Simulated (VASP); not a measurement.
# Nb(111): what the settings do to the level below the vacuum, part 3 of 5

Wanted: the error that each setting leaves in the work function or ionisation potential of Nb(111).

VASP 6.6.1, plane waves and PAW; the level of theory is named at each step.

So far, highest filled level below the vacuum (eV): step 2 (the base run) 3.37; step 3 (another mesh, mesh points along a 3, k-mesh 3×3×1) 3.21.

## (7) Another vacuum, vacuum width 5

Level of this step: PBE; plane waves and PAW (Nb_pv) (VASP).

Too little vacuum lets the faces of neighbouring images overlap, and too much only costs plane waves.

Contents of INCAR:

```
SYSTEM = Nb
PREC = Normal
ENCUT = 350
EDIFF = 1E-06
NELM = 120
ISMEAR = 1
SIGMA = 0.1
LREAL = .FALSE.
ALGO = Normal
GGA = PE
NBANDS = 75
LORBIT = 11
LWAVE = .FALSE.
LCHARG = .FALSE.
KPAR = 4
IDIPOL = 3
LDIPOL = .TRUE.
DIPOL = 0.5 0.5 0.5
LVHAR = .TRUE.
LVACPOTAV = .TRUE.
```

Contents of POSCAR:

```
Nb
1.0
    4.6669047558      0.0000000000      0.0000000000
    2.3334523779      4.0416580756      0.0000000000
    0.0000000000      0.0000000000     14.5262794416
Nb
11
Direct
    0.6666666667      0.6666666667      0.1721018799
    0.0000000000      0.0000000000      0.2376815039
    0.3333333333      0.3333333333      0.3032611279
    0.6666666667      0.6666666667      0.3688407520
    0.0000000000      0.0000000000      0.4344203760
    0.3333333333      0.3333333333      0.5000000000
    0.6666666667      0.6666666667      0.5655796240
    0.0000000000      0.0000000000      0.6311592480
    0.3333333333      0.3333333333      0.6967388721
    0.6666666667      0.6666666667      0.7623184961
    0.0000000000      0.0000000000      0.8278981201
```

Contents of KPOINTS:

```
Automatic mesh
0
Gamma
6 6 1
0 0 0
```

Potentials, in the order of the species: Nb_pv (PBE family, release 64).

The run is started by

```
mpirun -np 4 vasp_std
```

Log:

```text
[... set-up lines as in an earlier step ...]
 entering main loop
       N       E                     dE             d eps       ncg     rms          rms(c)
DAV:   1     0.139668981247E+04    0.13967E+04   -0.49937E+04  1234   0.128E+03
DAV:   2    -0.941665284410E+00   -0.13976E+04   -0.13653E+04  1050   0.710E+02
DAV:   3    -0.107178921646E+03   -0.10624E+03   -0.98652E+02  1796   0.150E+02
DAV:   4    -0.117381389272E+03   -0.10202E+02   -0.97234E+01  1708   0.442E+01
DAV:   5    -0.117997928085E+03   -0.61654E+00   -0.60525E+00  1780   0.914E+00    0.542E+01
DAV:   6    -0.152090844174E+03   -0.34093E+02   -0.28118E+02  1652   0.774E+01    0.348E+01
DAV:   7    -0.116812887284E+03    0.35278E+02   -0.36841E+02  1652   0.773E+01    0.165E+01
DAV:   8    -0.106476528054E+03    0.10336E+02   -0.71009E+01  1668   0.376E+01    0.157E+01
DAV:   9    -0.105399353079E+03    0.10772E+01   -0.86287E+00  1580   0.184E+01    0.115E+01
DAV:  10    -0.105171368909E+03    0.22798E+00   -0.88993E-01  1620   0.450E+00    0.893E+00
DAV:  11    -0.105148813969E+03    0.22555E-01   -0.76603E-02  1540   0.201E+00    0.801E+00
DAV:  12    -0.104992337179E+03    0.15648E+00   -0.13486E-01  1620   0.235E+00    0.528E+00
DAV:  13    -0.104891622893E+03    0.10071E+00   -0.32499E-01  1588   0.280E+00    0.165E+00
DAV:  14    -0.104894613541E+03   -0.29906E-02   -0.79252E-02  1644   0.208E+00    0.142E+00
DAV:  15    -0.104892925121E+03    0.16884E-02   -0.77691E-03  1564   0.662E-01    0.108E+00
DAV:  16    -0.104890980437E+03    0.19447E-02   -0.36960E-03  1660   0.373E-01    0.583E-01
DAV:  17    -0.104890073463E+03    0.90697E-03   -0.19359E-03  1676   0.239E-01    0.336E-01
DAV:  18    -0.104889832346E+03    0.24112E-03   -0.12042E-03  1644   0.221E-01    0.162E-01
DAV:  19    -0.104889754257E+03    0.78089E-04   -0.54626E-04  1732   0.141E-01    0.484E-02
DAV:  20    -0.104889736665E+03    0.17592E-04   -0.11399E-04  1596   0.619E-02    0.203E-02
DAV:  21    -0.104889737303E+03   -0.63839E-06   -0.13296E-05  1476   0.247E-02    0.136E-02
DAV:  22    -0.104889737179E+03    0.12406E-06   -0.29275E-06  1068   0.143E-02
 -----------------------------------------------------------------------------
|                                                                             |
|           W    W    AA    RRRRR   N    N  II  N    N   GGGG   !!!           |
|           W    W   A  A   R    R  NN   N  II  NN   N  G    G  !!!           |
|           W    W  A    A  R    R  N N  N  II  N N  N  G       !!!           |
|           W WW W  AAAAAA  RRRRR   N  N N  II  N  N N  G  GGG   !            |
|           WW  WW  A    A  R   R   N   NN  II  N   NN  G    G                |
|           W    W  A    A  R    R  N    N  II  N    N   GGGG   !!!           |
|                                                                             |
|     The minimum charge density times volume of the cell along the axis      |
|     of the dipole correction is larger 1E-1, which could mean that your     |
|     workfunction is not accurate as there is no field free region in        |
|     your cell. Please consider either increasing the size of your cell      |
|     along the dipole correction (vacuum dimension) or perhaps               |
|     increasing the precision of your calculation.                           |
|                                                                             |
 -----------------------------------------------------------------------------

 [... a notice as in an earlier step ...]

   1 F= -.10488974E+03 E0= -.10488859E+03  d E =-.344501E-02
 -----------------------------------------------------------------------------
|                                                                             |
|           W    W    AA    RRRRR   N    N  II  N    N   GGGG   !!!           |
|           W    W   A  A   R    R  NN   N  II  NN   N  G    G  !!!           |
|           W    W  A    A  R    R  N N  N  II  N N  N  G       !!!           |
|           W WW W  AAAAAA  RRRRR   N  N N  II  N  N N  G  GGG   !            |
|           WW  WW  A    A  R   R   N   NN  II  N   NN  G    G                |
|           W    W  A    A  R    R  N    N  II  N    N   GGGG   !!!           |
|                                                                             |
|     The minimum charge density times volume of the cell along the axis      |
|     of the dipole correction is larger 1E-1, which could mean that your     |
|     workfunction is not accurate as there is no field free region in        |
|     your cell. Please consider either increasing the size of your cell      |
|     along the dipole correction (vacuum dimension) or perhaps               |
|     increasing the precision of your calculation.                           |
|                                                                             |
 -----------------------------------------------------------------------------

 [... a notice as in an earlier step ...]
```

The job ended after 19 s (4 MPI ranks of Intel Xeon 6975P-C (Granite Rapids), shared host; peak memory 0.84 GiB).

Parts of OUTCAR (step 7):

```text
   ENCUT  =  350.0 eV  25.72 Ry    5.07 a.u.   7.12  7.12 22.16*2*pi/ulx,y,z

   NELECT =     121.0000    total number of electrons

 E-fermi :   2.7633

 k-point     1 :       0.0000    0.0000    0.0000
  band No.  band energies     occupation
    ...
     59       2.3666      2.00000
     60       2.3666      2.00000
     61       2.4850      2.00060
     62       2.4850      2.00060
     63       2.7058      1.81750
     64       2.9000     -0.06581
     65       2.9000     -0.06581
     66       3.5375     -0.00000
     67       3.7132     -0.00000
     68       4.3783     -0.00000
    ...

  Total       -5.6339116     -5.6339116     -6.5273284      0.0000000     -0.0000000      0.0000000
  in kB      -32.9441048    -32.9441048    -38.1683285      0.0000000     -0.0000000      0.0000000
  external PRESSURE =     -34.6855127 kB  Pullay stress =       0.0000000 kB

 POSITION                                       TOTAL-FORCE (eV/Angst)
 -----------------------------------------------------------------------------------
      4.66690      2.69444      2.50000        -0.000000      0.000000      1.379354
      0.00000      0.00000      3.45263         0.000000     -0.000000      0.013462
      2.33345      1.34722      4.40526        -0.000000     -0.000000     -1.165730
      4.66690      2.69444      5.35788         0.000000      0.000000     -0.488068
      0.00000      0.00000      6.31051        -0.000000      0.000000     -0.401018
      2.33345      1.34722      7.26314         0.000000     -0.000000     -0.000000
      4.66690      2.69444      8.21577        -0.000000     -0.000000      0.401018
      0.00000      0.00000      9.16840        -0.000000     -0.000000      0.488068
      2.33345      1.34722     10.12102         0.000000      0.000000      1.165730
      4.66690      2.69444     11.07365        -0.000000      0.000000     -0.013462
      0.00000      0.00000     12.02628         0.000000     -0.000000     -1.379354
 -----------------------------------------------------------------------------------
    total drift:                               -0.000000     -0.000000     -0.000000

  FREE ENERGIE OF THE ION-ELECTRON SYSTEM (eV)
  ---------------------------------------------------
  free  energy   TOTEN  =      -104.8897371794 eV

  energy  without entropy=     -104.8862921738  energy(sigma->0) =     -104.88858884

[... 5 parts as in an earlier step ...]

[... 12 further parts left out ...]
```

Numbers from this step:

```
electronic cycles       : 22
free energy (TOTEN)     : -104.8897 eV
energy at zero smearing : -104.8886 eV
Fermi energy            : 2.763 eV
```

Force by atom:

```csv
atom,x (eV/Å),y (eV/Å),z (eV/Å),size
Nb1,0.00,0.00,1.38,1.38
Nb2,0.00,0.00,0.01,0.01
Nb3,0.00,0.00,-1.17,1.17
Nb4,0.00,0.00,-0.49,0.49
Nb5,0.00,0.00,-0.40,0.40
Nb6,0.00,0.00,0.00,0.00
Nb7,0.00,0.00,0.40,0.40
Nb8,0.00,0.00,0.49,0.49
Nb9,0.00,0.00,1.17,1.17
Nb10,0.00,0.00,-0.01,0.01
Nb11,0.00,0.00,-1.38,1.38
```

The program found no flat vacuum in this gap and printed no vacuum level, so no level below the vacuum can be given.

## (8) Another vacuum, vacuum width 8

INCAR is that of step 7.

Contents of POSCAR:

```
Nb
1.0
    4.6669047558      0.0000000000      0.0000000000
    2.3334523779      4.0416580756      0.0000000000
    0.0000000000      0.0000000000     17.5262794416
Nb
11
Direct
    0.6666666667      0.6666666667      0.2282287016
    0.0000000000      0.0000000000      0.2825829612
    0.3333333333      0.3333333333      0.3369372209
    0.6666666667      0.6666666667      0.3912914806
    0.0000000000      0.0000000000      0.4456457403
    0.3333333333      0.3333333333      0.5000000000
    0.6666666667      0.6666666667      0.5543542597
    0.0000000000      0.0000000000      0.6087085194
    0.3333333333      0.3333333333      0.6630627791
    0.6666666667      0.6666666667      0.7174170388
    0.0000000000      0.0000000000      0.7717712984
```

KPOINTS is that of step 7.

The run is started by

```
mpirun -np 4 vasp_std
```

Log:

```text
[... set-up lines as in an earlier step ...]
 entering main loop
       N       E                     dE             d eps       ncg     rms          rms(c)
DAV:   1     0.136646480605E+04    0.13665E+04   -0.51342E+04  1322   0.123E+03
DAV:   2     0.364950387903E+01   -0.13628E+04   -0.13298E+04  1050   0.688E+02
DAV:   3    -0.107475356719E+03   -0.11112E+03   -0.10380E+03  1780   0.146E+02
DAV:   4    -0.117449246172E+03   -0.99739E+01   -0.95253E+01  1644   0.447E+01
[...]
DAV:  23    -0.104806035843E+03    0.12282E-04   -0.66603E-05  1604   0.579E-02    0.555E-02
DAV:  24    -0.104806032348E+03    0.34947E-05   -0.23501E-05  1620   0.294E-02    0.398E-02
DAV:  25    -0.104806032531E+03   -0.18339E-06   -0.38982E-06   988   0.134E-02
 [... a notice as in an earlier step ...]

   1 F= -.10480603E+03 E0= -.10480693E+03  d E =0.270569E-02
 [... a notice as in an earlier step ...]
```

Run time: 26 s. Hardware: 4 MPI ranks; peak memory 0.95 GiB; 96 s of CPU time.

OUTCAR, selected parts (step 8):

```text
  Total       -5.5589555     -5.5589555     -6.4856389      0.0000000      0.0000000      0.0000000
  in kB      -26.9417337    -26.9417337    -31.4329478      0.0000000      0.0000000      0.0000000
  external PRESSURE =     -28.4388051 kB  Pullay stress =       0.0000000 kB

 POSITION                                       TOTAL-FORCE (eV/Angst)
 -----------------------------------------------------------------------------------
      4.66690      2.69444      4.00000         0.000000      0.000000      1.532292
      0.00000      0.00000      4.95263         0.000000     -0.000000      0.087017
      2.33345      1.34722      5.90526         0.000000     -0.000000     -1.103713
      4.66690      2.69444      6.85788         0.000000      0.000000     -0.518280
      0.00000      0.00000      7.81051        -0.000000      0.000000     -0.407776
      2.33345      1.34722      8.76314         0.000000      0.000000      0.000000
      4.66690      2.69444      9.71577         0.000000     -0.000000      0.407776
      0.00000      0.00000     10.66840        -0.000000     -0.000000      0.518280
      2.33345      1.34722     11.62102        -0.000000      0.000000      1.103713
      4.66690      2.69444     12.57365        -0.000000     -0.000000     -0.087017
      0.00000      0.00000     13.52628        -0.000000     -0.000000     -1.532292
 -----------------------------------------------------------------------------------
    total drift:                               -0.000000     -0.000000     -0.000000

  FREE ENERGIE OF THE ION-ELECTRON SYSTEM (eV)
  ---------------------------------------------------
  free  energy   TOTEN  =      -104.8060325314 eV

  energy  without entropy=     -104.8087382234  energy(sigma->0) =     -104.80693443

[... 1 part as in an earlier step ...]

[... 2 further parts left out ...]
[key lines of the parts left out:]
E-fermi :   1.7786
```

The program found no flat vacuum in this gap and printed no vacuum level, so no level below the vacuum can be given.

## (9) Another vacuum, vacuum width 24

INCAR is that of step 8.

Contents of POSCAR:

```
Nb
1.0
    4.6669047558      0.0000000000      0.0000000000
    2.3334523779      4.0416580756      0.0000000000
    0.0000000000      0.0000000000     33.5262794416
Nb
11
Direct
    0.6666666667      0.6666666667      0.3579281746
    0.0000000000      0.0000000000      0.3863425396
    0.3333333333      0.3333333333      0.4147569047
    0.6666666667      0.6666666667      0.4431712698
    0.0000000000      0.0000000000      0.4715856349
    0.3333333333      0.3333333333      0.5000000000
    0.6666666667      0.6666666667      0.5284143651
    0.0000000000      0.0000000000      0.5568287302
    0.3333333333      0.3333333333      0.5852430953
    0.6666666667      0.6666666667      0.6136574604
    0.0000000000      0.0000000000      0.6420718254
```

KPOINTS is that of step 8.

The run is started by

```
mpirun -np 4 vasp_std
```

Log:

```text
[... set-up lines as in an earlier step ...]
 entering main loop
       N       E                     dE             d eps       ncg     rms          rms(c)
DAV:   1     0.110265965178E+04    0.11027E+04   -0.53715E+04  1386   0.106E+03
DAV:   2    -0.315263652007E+02   -0.11342E+04   -0.10961E+04  1247   0.586E+02
DAV:   3    -0.112025509361E+03   -0.80499E+02   -0.76393E+02  1612   0.136E+02
DAV:   4    -0.117756674598E+03   -0.57312E+01   -0.55813E+01  1612   0.343E+01
[...]
DAV:  36    -0.104806923544E+03   -0.10213E-05   -0.94157E-08   732   0.238E-03    0.197E-03
DAV:  37    -0.104806925420E+03   -0.18757E-05   -0.13503E-07   756   0.205E-03    0.154E-03
DAV:  38    -0.104806925713E+03   -0.29309E-06   -0.69630E-08   708   0.182E-03
 [... a notice as in an earlier step ...]

   1 F= -.10480693E+03 E0= -.10480782E+03  d E =0.267390E-02
```

The job ended after 71 s (4 MPI ranks; peak memory 1.4 GiB; 4.6 min of CPU time).

From OUTCAR (step 9):

```text
  Total       -5.5662496     -5.5662496     -6.5080223      0.0000000     -0.0000000      0.0000000
  in kB      -14.1026065    -14.1026065    -16.4886745      0.0000000     -0.0000000      0.0000000
  external PRESSURE =     -14.8979625 kB  Pullay stress =       0.0000000 kB

 POSITION                                       TOTAL-FORCE (eV/Angst)
 -----------------------------------------------------------------------------------
      4.66690      2.69444     12.00000        -0.000000      0.000000      1.533236
      0.00000      0.00000     12.95263         0.000000      0.000000      0.090090
      2.33345      1.34722     13.90526         0.000000     -0.000000     -1.100527
      4.66690      2.69444     14.85788         0.000000     -0.000000     -0.523739
      0.00000      0.00000     15.81051         0.000000      0.000000     -0.405183
      2.33345      1.34722     16.76314         0.000000     -0.000000     -0.000000
      4.66690      2.69444     17.71577         0.000000     -0.000000      0.405183
      0.00000      0.00000     18.66840        -0.000000     -0.000000      0.523739
      2.33345      1.34722     19.62102         0.000000      0.000000      1.100527
      4.66690      2.69444     20.57365        -0.000000     -0.000000     -0.090090
      0.00000      0.00000     21.52628         0.000000      0.000000     -1.533236
 -----------------------------------------------------------------------------------
    total drift:                               -0.000000     -0.000000     -0.000000

  FREE ENERGIE OF THE ION-ELECTRON SYSTEM (eV)
  ---------------------------------------------------
  free  energy   TOTEN  =      -104.8069257126 eV

  energy  without entropy=     -104.8095996111  energy(sigma->0) =     -104.80781701

[... 1 part as in an earlier step ...]

[... 2 further parts left out ...]
[key lines of the parts left out:]
E-fermi :  -0.6779
```

Against the base run its depth below the vacuum changes by -0.00 eV and the energy by -0.0 meV an atom.

## (10) Comparing the runs

Times are for 4 MPI ranks of Intel Xeon 6975P-C (Granite Rapids), shared host. The runs compared:

```csv
no.,vacuum width,electronic cycles,eigenvalues first band,time,memory (GiB)
1,5,22,52,19 s,0.84
2,8,25,51,26 s,0.95
3,24,38,51,71 s,1.4
```

## (11) A lower cutoff, ENCUT 210

A lower cutoff is cheaper, and the test is whether a potential difference survives it better than the total energy.

INCAR, as its differences from that of step 9:

```diff
@@ -2,3 +2,3 @@
 PREC = Normal
-ENCUT = 350
+ENCUT = 210
 EDIFF = 1E-06
```

Contents of POSCAR:

```
Nb
1.0
    4.6669047558      0.0000000000      0.0000000000
    2.3334523779      4.0416580756      0.0000000000
    0.0000000000      0.0000000000     27.5262794416
Nb
11
Direct
    0.6666666667      0.6666666667      0.3269602788
    0.0000000000      0.0000000000      0.3615682230
    0.3333333333      0.3333333333      0.3961761673
    0.6666666667      0.6666666667      0.4307841115
    0.0000000000      0.0000000000      0.4653920558
    0.3333333333      0.3333333333      0.5000000000
    0.6666666667      0.6666666667      0.5346079442
    0.0000000000      0.0000000000      0.5692158885
    0.3333333333      0.3333333333      0.6038238327
    0.6666666667      0.6666666667      0.6384317770
    0.0000000000      0.0000000000      0.6730397212
```

KPOINTS is that of step 9.

The run is started by

```
mpirun -np 4 vasp_std
```

Log:

```text
[... set-up lines as in an earlier step ...]
 entering main loop
       N       E                     dE             d eps       ncg     rms          rms(c)
DAV:   1     0.723854121826E+03    0.72385E+03   -0.46690E+04  1386   0.780E+02
DAV:   2    -0.626049121036E+02   -0.78646E+03   -0.76203E+03  1165   0.363E+02
DAV:   3    -0.115371033418E+03   -0.52766E+02   -0.50592E+02  1476   0.760E+01
DAV:   4    -0.117879456032E+03   -0.25084E+01   -0.24599E+01  1428   0.160E+01
[...]
DAV:  36    -0.104591165572E+03   -0.21318E-05   -0.10440E-07   748   0.138E-03    0.137E-03
DAV:  37    -0.104591166774E+03   -0.12027E-05   -0.95883E-08   700   0.142E-03    0.203E-03
DAV:  38    -0.104591167004E+03   -0.23007E-06   -0.43788E-08   612   0.918E-04
 [... a notice as in an earlier step ...]

   1 F= -.10459117E+03 E0= -.10459210E+03  d E =0.279145E-02
```

The job ended after 27 s (4 MPI ranks; peak memory 0.82 GiB).

From OUTCAR (step 11):

```text
  Total       -6.3542074     -6.3542074     -7.2386127      0.0000000      0.0000000      0.0000000
  in kB      -19.6081196    -19.6081196    -22.3372600      0.0000000      0.0000000      0.0000000
  external PRESSURE =     -20.5178331 kB  Pullay stress =       0.0000000 kB

 POSITION                                       TOTAL-FORCE (eV/Angst)
 -----------------------------------------------------------------------------------
      4.66690      2.69444      9.00000        -0.000000      0.000000      1.557880
      0.00000      0.00000      9.95263        -0.000000      0.000000      0.098269
      2.33345      1.34722     10.90526        -0.000000      0.000000     -1.085807
      4.66690      2.69444     11.85788        -0.000000      0.000000     -0.522501
      0.00000      0.00000     12.81051         0.000000      0.000000     -0.397860
      2.33345      1.34722     13.76314         0.000000      0.000000      0.000000
      4.66690      2.69444     14.71577        -0.000000     -0.000000      0.397860
      0.00000      0.00000     15.66840         0.000000      0.000000      0.522501
      2.33345      1.34722     16.62102         0.000000      0.000000      1.085807
      4.66690      2.69444     17.57365         0.000000     -0.000000     -0.098269
      0.00000      0.00000     18.52628         0.000000     -0.000000     -1.557880
 -----------------------------------------------------------------------------------
    total drift:                               -0.000000     -0.000000     -0.000000

  FREE ENERGIE OF THE ION-ELECTRON SYSTEM (eV)
  ---------------------------------------------------
  free  energy   TOTEN  =      -104.5911670044 eV

  energy  without entropy=     -104.5939584499  energy(sigma->0) =     -104.59209749

[... 1 part as in an earlier step ...]

[... 2 further parts left out ...]
[key lines of the parts left out:]
E-fermi :  -0.0941
```

This step gave:

| Item | Value |
| --- | --- |
| free energy (TOTEN) | -104.5912 eV |
| energy at zero smearing | -104.5921 eV |
| Fermi energy | -0.0941 eV |
| vacuum levels | 3.258, 3.258 eV |
| work functions of the upper and lower face | 3.352, 3.352 eV |
| highest filled level below the vacuum | 3.352 eV |

Against the base run its depth below the vacuum changes by -0.01 eV and the energy by +19.6 meV an atom.

[end of part 3 of 5]

[Lines on the potential files, build, host, timing and source positions are cut from VASP's logs without a mark.]

[Logs are printed without paths, hosts, clocks, repeated set-up lines and the standing remarks that a program may print on its own settings, such as how far it seeks lower states.]

[Hosts, paths, dates, database ids (printed as entryN), source tags and the programs' standing remarks are cut or masked in the printed files.]

[In band tables of VASP the shares of atoms and orbitals are scaled to a sum of 1 inside the atoms' spheres.]

[Runs that stopped without an error message from VASP are left out.]
